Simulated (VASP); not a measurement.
A convergence study with VASP on ZrN (rock salt): a few settings are varied, all else stays as given below, so the limit is that of these other settings. The cell's lengths are 1 % over those of the tabulated start and one atom is moved, so it is off equilibrium.

```yaml
crystal:
  lattice:
    - [0.00000, 2.31290, 2.31290]
    - [2.31290, 0.00000, 2.31290]
    - [2.31290, 2.31290, 0.00000]
  atoms:
    - { symbol: Zr, position: [0.00000, 0.00000, 0.00000] }
    - { symbol: N, position: [0.48690, 0.51310, 0.51310] }
```

These are LDA (Ceperley-Alder, Perdew-Zunger), VASP's LDA PAW potentials (set 64) (plane waves; VASP) values and carry that method's errors. The last row used: LREAL = Auto, 700 eV cut-off, 11×11×11 Γ-centred mesh, first-order Methfessel-Paxton smearing of 0.10 eV, potentials Zr_sv N.

```json
[
 {"setting": "ENCUT = 400, LREAL = .FALSE., PREC = Normal", "E (eV/atom)": "-11.1619", "pressure (GPa)": "-18.04", "plane waves": "462"},
 {"setting": "ENCUT = 500, LREAL = .FALSE., PREC = Normal", "E (eV/atom)": "-11.1597", "pressure (GPa)": "-15.29", "plane waves": "639"},
 {"setting": "ENCUT = 600, LREAL = .FALSE., PREC = Normal", "E (eV/atom)": "-11.1596", "pressure (GPa)": "-15.30", "plane waves": "869"},
 {"setting": "ENCUT = 700, LREAL = .FALSE., PREC = Normal", "E (eV/atom)": "-11.1606", "pressure (GPa)": "-15.32", "plane waves": "1049"},
 {"setting": "ENCUT = 500, LREAL = .FALSE., PREC = Accurate", "E (eV/atom)": "-11.1596", "pressure (GPa)": "-15.30", "plane waves": "639"},
 {"setting": "ENCUT = 600, LREAL = .FALSE., PREC = Accurate", "E (eV/atom)": "-11.1596", "pressure (GPa)": "-15.29", "plane waves": "869"},
 {"setting": "ENCUT = 400, LREAL = Auto, PREC = Normal", "E (eV/atom)": "-11.1619", "pressure (GPa)": "-18.04", "plane waves": "462"},
 {"setting": "ENCUT = 500, LREAL = Auto, PREC = Normal", "E (eV/atom)": "-11.1599", "pressure (GPa)": "-15.28", "plane waves": "639"},
 {"setting": "ENCUT = 600, LREAL = Auto, PREC = Normal", "E (eV/atom)": "-11.1599", "pressure (GPa)": "-15.40", "plane waves": "869"},
 {"setting": "ENCUT = 700, LREAL = Auto, PREC = Normal", "E (eV/atom)": "-11.1607", "pressure (GPa)": "-15.48", "plane waves": "1049"},
 {"setting": "ENCUT = 400, LREAL = Auto, PREC = Accurate", "E (eV/atom)": "-11.1605", "pressure (GPa)": "-18.11", "plane waves": "462"},
 {"setting": "ENCUT = 500, LREAL = Auto, PREC = Accurate", "E (eV/atom)": "-11.1597", "pressure (GPa)": "-15.30", "plane waves": "639"},
 {"setting": "ENCUT = 600, LREAL = Auto, PREC = Accurate", "E (eV/atom)": "-11.1597", "pressure (GPa)": "-15.28", "plane waves": "869"},
 {"setting": "ENCUT = 700, LREAL = Auto, PREC = Accurate", "E (eV/atom)": "-11.1608", "pressure (GPa)": "-15.31", "plane waves": "1049"}
]
```

Left out are rungs that failed or repeat a setting and relaxations that didn't move; long series are thinned to 24 rows.

The compound is ZrN in the rock salt structure. The cell was not relaxed at this level, it is distorted from the ideal structure. The electron count is odd and the run is not spin-polarised, which forces a metal.
